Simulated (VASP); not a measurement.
Calculation: r2SCAN meta-GGA, VASP's PBE PAW potentials (set 64) (plane waves; VASP).

Gaps are without spin-orbit coupling.

Q: Order these relaxed crystals by band gap, smallest first: BAsO4, I-4 (82); ZrO2, P4_2/nmc (137); ScF3, Pm-3m (221); InAs, P6_3mc (186).

A: InAs, P6_3mc (186) (0.13 eV), ZrO2, P4_2/nmc (137) (4.58 eV), BAsO4, I-4 (82) (5.36 eV), ScF3, Pm-3m (221) (6.97 eV)
